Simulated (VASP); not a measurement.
A convergence study with VASP on Mg$_{2}$Si (antifluorite): one setting is varied, all else stays as given below, so the limit is that of these other settings.

```
CELL_PARAMETERS angstrom
      0.00000     3.17500     3.17500
      3.17500     0.00000     3.17500
      3.17500     3.17500     0.00000
ATOMIC_POSITIONS crystal
  Mg 0.25000 0.25000 0.25000
  Mg 0.75000 0.75000 0.75000
  Si 0.00000 0.00000 0.00000
```

These are PBEsol GGA, VASP's PBE PAW potentials (set 64) (plane waves; VASP 6.6.1) values and carry that method's errors. The tightest run used: 550 eV cut-off, 16×16×16 Γ-centred mesh, Gaussian smearing of 0.010 eV, potentials Mg Si. The Γ modes are without LO–TO splitting, so the longitudinal optical mode, which lies higher in this polar crystal, is not among them.

**Question.** The settings run are 4×4×4 mesh; 6×6×6 mesh; 8×8×8 mesh; 10×10×10 mesh; 12×12×12 mesh; 14×14×14 mesh; 16×16×16 mesh. From which on does the highest Γ mode stay within 1 cm⁻¹ of the tightest run?

**Answer.** From 6×6×6 mesh on: it is off by 0.7 there and by no more than 1 in any finer run, while 4×4×4 mesh is off by 3.7.
```csv
setting,mean ε∞,highest Γ mode (cm⁻¹),irreducible k-points,difference judged (cm⁻¹)
4×4×4 mesh,31.59,272.1,8,3.7
6×6×6 mesh,20.84,275.1,16,0.7
8×8×8 mesh,17.48,275.7,29,0.2
10×10×10 mesh,16.27,275.8,47,0.0
12×12×12 mesh,15.82,275.8,72,0.0
14×14×14 mesh,15.65,275.8,104,0.0
16×16×16 mesh,15.59,275.8,145,0.0
```

Left out are rungs that failed or repeat a setting and relaxations that didn't move; long series are thinned to 24 rows.

The compound is Mg2Si in the antifluorite structure. The cell was not relaxed at this level.
